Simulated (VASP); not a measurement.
# Which face does Rb expose?

Aim: compare the low-index faces of Rb at one level of theory.

Method: PBE; plane waves and PAW (Rb_pv), in VASP 6.6.1.

Report form: the programs' logs are mostly left out.

**1. The structure**

It takes space group Im-3m (No. 229, cubic). The conventional cell has a = 5.590 Å, b = 5.590 Å, c = 5.590 Å, α = 90.00°, β = 90.00°, γ = 90.00°. Nearest to Rb lie 8 Rb at 4.84 Å.

As a file:

```cif
data_structure
_symmetry_space_group_name_H-M 'Im-3m'
_symmetry_Int_Tables_number 229
_cell_length_a 5.5900
_cell_length_b 5.5900
_cell_length_c 5.5900
_cell_angle_alpha 90.000
_cell_angle_beta 90.000
_cell_angle_gamma 90.000
_cell_volume 174.68
loop_
_atom_site_label
_atom_site_type_symbol
_atom_site_symmetry_multiplicity
_atom_site_Wyckoff_symbol
_atom_site_fract_x
_atom_site_fract_y
_atom_site_fract_z
_atom_site_occupancy
Rb1 Rb 2 a 0.00000 0.00000 0.00000 1
```

**2. The bulk reference, job relaxation, k-mesh 10×10×10**

The bulk crystal is relaxed first, so that the slabs are cut at this functional's lattice.

INCAR reads:

```
SYSTEM = Rb
PREC = Accurate
ENCUT = 420
EDIFF = 1E-06
NELM = 120
ISMEAR = 1
SIGMA = 0.15
LREAL = .FALSE.
ALGO = Normal
GGA = PE
NBANDS = 9
LORBIT = 11
LWAVE = .FALSE.
LCHARG = .FALSE.
KPAR = 4
LASPH = .TRUE.
IBRION = 2
NSW = 30
ISIF = 3
EDIFFG = -0.01
POTIM = 0.4
```

POSCAR reads:

```
Rb
1.0
   -2.7950000000      2.7950000000      2.7950000000
    2.7950000000     -2.7950000000      2.7950000000
    2.7950000000      2.7950000000     -2.7950000000
Rb
1
Direct
    0.0000000000      0.0000000000      0.0000000000
```

KPOINTS reads:

```
Automatic mesh
0
Gamma
10 10 10
0 0 0
```

Potentials, in the order of the species: Rb_pv (PBE family, release 64).

Run with:

```sh
$ mpirun -np 4 vasp_std
```

It took 14 s on 4 MPI ranks of Intel Xeon Platinum 8259CL at 2.50GHz (Skylake/Cascade Lake), shared host; peak memory 0.75 GiB; 55 s of CPU time.

This run has no spin polarisation. Its electron count is odd, so without a moment it is a metal by construction. The k-mesh is coarse for a metal. The run keeps the 48 symmetry operations of its start, so it cannot find a distortion of lower symmetry.

The steps of the relaxation:

```csv
step,energy less that of the first step (eV),largest force (eV/Å),pressure (GPa),volume (Å³)
1,0.0000,0.0000,0.14,87.34
2,-0.0006,0.0000,0.11,88.09
3,-0.0015,0.0000,0.03,90.39
4,-0.0016,0.0000,0.00,91.34
```

```csv
"conventional cell, symmetrised",before,after,change
a (Å),5.590,5.674,+1.5 %
b (Å),5.590,5.674,+1.5 %
c (Å),5.590,5.674,+1.5 %
volume (Å³/atom),87.34,91.34,+4.6 %
```

Final coordinates:

```xyz
1
Lattice="-2.8370 2.8370 2.8370 2.8370 -2.8370 2.8370 2.8370 2.8370 -2.8370" Properties=species:S:1:pos:R:3 pbc="T T T"
Rb    0.0000    0.0000    0.0000
```

This step gave:

* electronic cycles: 26
* electrons: 7
* free energy (TOTEN): -0.9141 eV
* energy at zero smearing: -0.9136 eV
* Fermi energy: -1.088 eV
* metallic: yes

The run ended after 4 ionic steps, 0.002 eV below its first step, once forces and stress met EDIFFG = -0.01.

Energy at zero smearing: -0.91355 eV.

**3. The bulk reference, job self-consistent run, k-mesh 12×12×12**

INCAR reads:

```
SYSTEM = Rb
PREC = Normal
ENCUT = 320
EDIFF = 1E-06
NELM = 120
ISMEAR = 1
SIGMA = 0.15
LREAL = .FALSE.
ALGO = Fast
GGA = PE
NBANDS = 9
LORBIT = 11
LWAVE = .FALSE.
LCHARG = .FALSE.
KPAR = 4
LASPH = .TRUE.
```

POSCAR reads:

```
Rb
1.0
   -2.8370417000      2.8370417000      2.8370417000
    2.8370417000     -2.8370417000      2.8370417000
    2.8370417000      2.8370417000     -2.8370417000
Rb
1
Direct
    0.0000000000      0.0000000000      0.0000000000
```

KPOINTS reads:

```
Automatic mesh
0
Gamma
12 12 12
0 0 0
```

Run with:

```sh
$ mpirun -np 4 vasp_std
```

Wall time 3.8 s (4 MPI ranks); peak memory 0.56 GiB.

Numbers from this step:

| Item | Value |
| --- | --- |
| electronic cycles | 10 |
| free energy (TOTEN) | -0.9160 eV |
| energy at zero smearing | -0.9157 eV |
| Fermi energy | -1.099 eV |

Energy at zero smearing: -0.91566 eV.

The run ends at a pressure of -0.01 GPa.

**4. Relaxing the slab, 7 atoms, face Rb(110)**

System of this step: Rb(110). The cell holds 7 atoms: 7 Rb. Cell: a = 5.674 Å, b = 4.914 Å, c = 39.073 Å, α = 90.0°, β = 90.0°, γ = 54.7°. It derives from Rb. 7 layers of bcc Rb, cut at this functional's lattice. Vacuum lies along c.

All atoms relax at the fixed cell.

INCAR reads:

```
SYSTEM = Rb
PREC = Normal
ENCUT = 320
EDIFF = 1E-05
NELM = 120
ISMEAR = 1
SIGMA = 0.15
LREAL = .FALSE.
ALGO = Fast
GGA = PE
NBANDS = 31
LORBIT = 11
LWAVE = .FALSE.
LCHARG = .FALSE.
KPAR = 4
LASPH = .TRUE.
IBRION = 2
NSW = 40
ISIF = 2
EDIFFG = -0.03
POTIM = 0.4
MAXMIX = 40
```

POSCAR reads:

```
Rb
1.0
    5.6740834000      0.0000000000      0.0000000000
    2.8370417000      4.0121828492      0.0000000000
    0.0000000000      0.0000000000     39.0730970949
Rb
7
Direct
    0.0000000000      0.0000000000      0.1919479300
    0.5000000000      0.0000000000      0.2946319500
    0.0000000000      0.0000000000      0.3973159800
    0.5000000000      0.0000000000      0.5000000000
    0.0000000000      0.0000000000      0.6026840200
    0.5000000000      0.0000000000      0.7053680500
    0.0000000000      0.0000000000      0.8080520700
```

KPOINTS reads:

```
Automatic mesh
0
Gamma
8 8 1
0 0 0
```

Run with:

```sh
$ mpirun -np 4 vasp_std
```

Elapsed: 78 s, on 4 MPI ranks; peak memory 1.9 GiB.

The run keeps the 8 symmetry operations of its start, so it cannot find a distortion of lower symmetry.

Hardly anything moved in the relaxation; the energy changed by under 0.2 meV an atom.

This step gave:

- electronic cycles: 20
- electrons: 49
- free energy (TOTEN): -6.173 eV
- energy at zero smearing: -6.172 eV
- Fermi energy: -1.359 eV

The start already met the threshold, so nothing moved, which says little where the restoring forces are soft.

**5. Vacuum level and density of states, 7 atoms, face Rb(110)**

A static run writes the electrostatic potential without exchange and correlation (LVHAR), which is flat in the vacuum and gives the level to count from. The dipole correction cancels the field that unlike faces would set up across the vacuum.

INCAR reads:

```
SYSTEM = Rb
PREC = Normal
ENCUT = 320
EDIFF = 1E-06
NELM = 120
ISMEAR = 1
SIGMA = 0.15
LREAL = .FALSE.
ALGO = Fast
GGA = PE
NBANDS = 31
LORBIT = 11
LWAVE = .FALSE.
LCHARG = .TRUE.
KPAR = 4
LASPH = .TRUE.
IDIPOL = 3
LDIPOL = .TRUE.
DIPOL = 0.5 0.5 0.5
LVHAR = .TRUE.
LVACPOTAV = .TRUE.
NEDOS = 1500
```

POSCAR is that of step 4.

KPOINTS is that of step 4.

Run with:

```sh
$ mpirun -np 4 vasp_std
```

Elapsed: 1.7 min, on 4 MPI ranks; peak memory 1.9 GiB.

Numbers from this step:

```yaml
electronic_cycles: 22
dipole_moment: 0, 0, 0 e·Å
vacuum_levels: 0.852, 0.852 eV
work_functions_of_the_upper_and_lower_face: 2.211, 2.211 eV
```

Zero at the Fermi level. Table of planar average of the electrostatic potential by height:

height (Å), planar average of the electrostatic potential (eV) and a bar from the least value:
```
        0       2.23 ##############################
        1       2.23 ##############################
        2       2.23 ##############################
        3       2.22 ##############################
        4       2.17 #############################
        5       1.97 #########################
        6       1.16 ###########
        7       0.52 
        8       0.68 ###
        9       1.51 #################
       10       1.49 #################
       11       0.69 ###
       12       0.70 ###
       13       1.48 #################
       14       1.51 #################
       15       0.70 ###
       16       0.70 ###
       17       1.46 #################
       18       1.53 ##################
       19       0.69 ###
       20       0.67 ###
       21       1.43 ################
       22       1.55 ##################
       23       0.72 ####
       24       0.68 ###
       25       1.41 ################
       26       1.56 ##################
       27       0.72 ####
       28       0.67 ###
       29       1.39 ###############
       30       1.60 ###################
       31       0.71 ###
       32       0.51 
       33       1.06 #########
       34       1.94 #########################
       35       2.17 #############################
       36       2.22 ##############################
       37       2.23 ##############################
       38       2.23 ##############################
```

Density of states in the PAW spheres, an atom over height of the layer and energy from the Fermi level.

Values in states/eV, 22 rows by 7 columns, each cell a mean:
```
0.235 0.211 0.211 0.216 0.211 0.211 0.235
0.222 0.250 0.248 0.252 0.248 0.250 0.222
0.169 0.154 0.153 0.157 0.153 0.154 0.169
0.133 0.132 0.138 0.131 0.138 0.132 0.133
0.093 0.092 0.092 0.090 0.092 0.092 0.093
0.045 0.066 0.059 0.064 0.059 0.066 0.045
0.007 0.016 0.018 0.018 0.018 0.016 0.007
0.000 0.000 0.000 0.000 0.000 0.000 0.000
0.000 0.000 0.000 0.000 0.000 0.000 0.000
0.000 0.000 0.000 0.000 0.000 0.000 0.000
0.000 0.000 0.000 0.000 0.000 0.000 0.000
0.000 0.000 0.000 0.000 0.000 0.000 0.000
0.000 0.000 0.000 0.000 0.000 0.000 0.000
0.000 0.000 0.000 0.000 0.000 0.000 0.000
0.000 0.000 0.000 0.000 0.000 0.000 0.000
0.000 0.000 0.000 0.000 0.000 0.000 0.000
0.000 0.000 0.000 0.000 0.000 0.000 0.000
0.000 0.000 0.000 0.000 0.000 0.000 0.000
0.000 0.000 0.000 0.000 0.000 0.000 0.000
0.000 0.000 0.000 0.000 0.000 0.000 0.000
0.000 0.000 0.000 0.000 0.000 0.000 0.000
0.000 0.000 0.000 0.000 0.000 0.000 0.000
```
Columns: height of the layer (Å) from 7.5 to 31.6; rows upwards: energy from the Fermi level (eV) from -7.9 to 0.5.

Valence density in the ca plane at fractional y = 0.000, with atoms of Rb within 0.2 Å of it. It is the smooth field of the valence electrons, not physical close to the nuclei.

Ten even steps from '0' (0.0 e/Å³) to '9' (1.7 e/Å³), each cell a mean:
```
00000148985200000000000000014798620000000000
00000025653100000000000000002465310000000000
00000001221000000000000000000122100000000000
00000000000000000000000000000000000000000000
00000000000000000012210000000000000000000000
10000000000000000256531000000000000000000000
10000000000000001479852000000000000000000000
20000000000000001589962000000000000000000000
10000000000000001368741000000000000000000000
00000000000000000134320000000000000000000000
00000000000000000001100000000000000000000000
00000000110000000000000000000011000000000000
00000013432000000000000000001343200000000000
00000136874100000000000000013687510000000000
00000158996200000000000000014899620000000000
```
Columns run along c (16.0 Å, from fractional 0.53 to 0.94 of the cell), rows up along a (5.7 Å). Atoms in or near the plane, at fractional coordinates: Rb at (0.60, 0.00), Rb at (0.71, 0.50), Rb at (0.81, 0.00).

The map of layer states is cut here 0.5 eV above the Fermi level, so it leaves out the states above that.

The vacuum level lies 2.21 eV above the Fermi level at the upper face; both faces agree, as the slab has next to no dipole.

The program warns that it found no field-free vacuum at its default tolerance, so these levels carry more doubt.

On this mesh the fine structure of the density of states is sampling noise, and high empty states may be cut by the number of bands.

**6. Surface relaxation, 9 atoms, face Rb(100)**

System of this step: Rb(100). The cell holds 9 atoms: 9 Rb. Cell: a = 5.674 Å, b = 5.674 Å, c = 37.696 Å, α = 90.0°, β = 90.0°, γ = 90.0°. It derives from Rb. 9 layers of bcc Rb, cut at this functional's lattice. Vacuum lies along c.

INCAR reads:

```
SYSTEM = Rb
PREC = Normal
ENCUT = 320
EDIFF = 1E-05
NELM = 120
ISMEAR = 1
SIGMA = 0.15
LREAL = .FALSE.
ALGO = Fast
GGA = PE
NBANDS = 40
LORBIT = 11
LWAVE = .FALSE.
LCHARG = .FALSE.
KPAR = 4
LASPH = .TRUE.
IBRION = 2
NSW = 40
ISIF = 2
EDIFFG = -0.03
POTIM = 0.4
MAXMIX = 40
```

POSCAR reads:

```
Rb
1.0
    5.6740834000      0.0000000000      0.0000000000
    0.0000000000      5.6740834000      0.0000000000
    0.0000000000      0.0000000000     37.6963336000
Rb
9
Direct
    0.0000000000      0.0000000000      0.1989583400
    0.5000000000      0.5000000000      0.2742187600
    0.0000000000      0.0000000000      0.3494791700
    0.5000000000      0.5000000000      0.4247395900
    0.0000000000      0.0000000000      0.5000000000
    0.5000000000      0.5000000000      0.5752604100
    0.0000000000      0.0000000000      0.6505208300
    0.5000000000      0.5000000000      0.7257812400
    0.0000000000      0.0000000000      0.8010416600
```

KPOINTS reads:

```
Automatic mesh
0
Gamma
6 6 1
0 0 0
```

Run with:

```sh
$ mpirun -np 4 vasp_std
```

Elapsed: 69 s, on 4 MPI ranks; peak memory 1.8 GiB.

The run keeps the 16 symmetry operations of its start, so it cannot find a distortion of lower symmetry.

Hardly anything moved in the relaxation; the energy changed by under 0.2 meV an atom.

This step gave:

```yaml
electronic_cycles: 16
electrons: 63
free_energy_toten: -7.889 eV
energy_at_zero_smearing: -7.882 eV
fermi_energy: -1.402 eV
```

The start already met the threshold, so nothing moved, which says little where the restoring forces are soft.

**7. Potential and states of the slab, 9 atoms, face Rb(100)**

INCAR reads:

```
SYSTEM = Rb
PREC = Normal
ENCUT = 320
EDIFF = 1E-06
NELM = 120
ISMEAR = 1
SIGMA = 0.15
LREAL = .FALSE.
ALGO = Fast
GGA = PE
NBANDS = 40
LORBIT = 11
LWAVE = .FALSE.
LCHARG = .TRUE.
KPAR = 4
LASPH = .TRUE.
IDIPOL = 3
LDIPOL = .TRUE.
DIPOL = 0.5 0.5 0.5
LVHAR = .TRUE.
LVACPOTAV = .TRUE.
NEDOS = 1500
```

POSCAR is that of step 6.

KPOINTS is that of step 6.

Run with:

```sh
$ mpirun -np 4 vasp_std
```

It took 1.7 min on 4 MPI ranks; peak memory 1.8 GiB.

Numbers from this step:

| Quantity | Value |
| --- | --- |
| electronic cycles | 22 |
| Fermi energy | -1.401 eV |
| vacuum levels | 0.7306, 0.7306 eV |
| work functions of the upper and lower face | 2.131, 2.131 eV |

The planar average of the electrostatic potential oscillates, so the rows of the table below give means over windows of 2.92 Å about each position, cut where the curve ends. Its maxima inside the range that stand out by 2 % of the span (Å: eV): 10.2: 1.20, 13.1: 1.19, 16.2: 1.16, 18.8: 1.24, 21.5: 1.16, 24.6: 1.19, 27.5: 1.20. Its minima: 8.6: 0.984, 11.7: 0.996, 14.7: 0.980, 17.3: 1.02, 20.4: 1.02, 23.0: 0.980, 26.0: 0.996, 29.1: 0.984.

Zero at the Fermi level. Table of planar average of the electrostatic potential by height; means over each step:

```csv
height (Å),planar average of the electrostatic potential (eV)
1.46,2.13
4.38,2.00
7.30,1.09
10.22,1.11
13.14,1.09
16.06,1.09
18.98,1.14
21.90,1.08
24.82,1.09
27.74,1.11
30.66,1.16
33.58,2.04
36.50,2.14
```

Density of states in the PAW spheres, an atom over height of the layer and energy from the Fermi level.

Ten even steps from '0' (0.000 states/eV) to '9' (0.279 states/eV), each cell a mean:
```
899999998
777777777
567656765
343343343
233333332
122111221
000000000
000000000
000000000
000000000
000000000
000000000
000000000
000000000
000000000
000000000
000000000
000000000
000000000
000000000
000000000
000000000
```
Columns: height of the layer (Å) from 7.5 to 30.2; rows upwards: energy from the Fermi level (eV) from -7.9 to 0.5.

Valence density in the ca plane at fractional y = 0.000, with atoms of Rb within 0.2 Å of it. It is the smooth field of the valence electrons, not physical close to the nuclei.

Ten steps, logarithmic in the rise over the least value, from '0' (0.0 e/Å³) to '9' (1.7 e/Å³), each cell a mean:
```
98631111112479999752111111258999874100000000
87521111111368898642111111246898753100000000
65311111111245666421111111124666532100000000
32111111111123333211111111112333311000000000
11111111111111111111111111111111110000000000
11111111111111111111111111111111100000000000
11111111111111111111111111111111000000000000
11111111111111111111111111111111000000000000
11111111111111111111111111111111000000000000
11111111111111111111111111111111100000000000
22111111111112222111111111112222210000000000
53211111111134554321111111123455421000000000
76421111111357887531111111236788642100000000
98531111112478998742111111257999863100000000
98631111112479999852111111358999974200000000
```
Columns run along c (16.0 Å, from fractional 0.51 to 0.93 of the cell), rows up along a (5.7 Å). Atoms in or near the plane, at fractional coordinates: Rb at (0.65, 0.00), Rb at (0.80, 0.00).

The map of layer states is cut here 0.5 eV above the Fermi level, so it leaves out the states above that.

The vacuum level lies 2.13 eV above the Fermi level at the upper face; both faces agree, as the slab has next to no dipole.

The program found no field-free point at its default tolerance, and its printed vacuum level lies off the flat part of the planar average, by -0.01 eV at the upper face; the levels here are read from the flat part.

On this mesh the fine structure of the density of states is sampling noise, and high empty states may be cut by the number of bands.

(Part 1 of 2 ends here.)

[Lines on the potential files, build, host, timing and source positions are cut from VASP's logs without a mark.]

[Logs are printed without paths, hosts, clocks, repeated set-up lines and the standing remarks that a program may print on its own settings, such as how far it seeks lower states.]

[Hosts, paths, dates, database ids (printed as entryN), source tags and the programs' standing remarks are cut or masked in the printed files.]

[Runs that stopped without an error message from VASP are left out.]

[In band tables of VASP the shares of atoms and orbitals are scaled to a sum of 1 inside the atoms' spheres.]
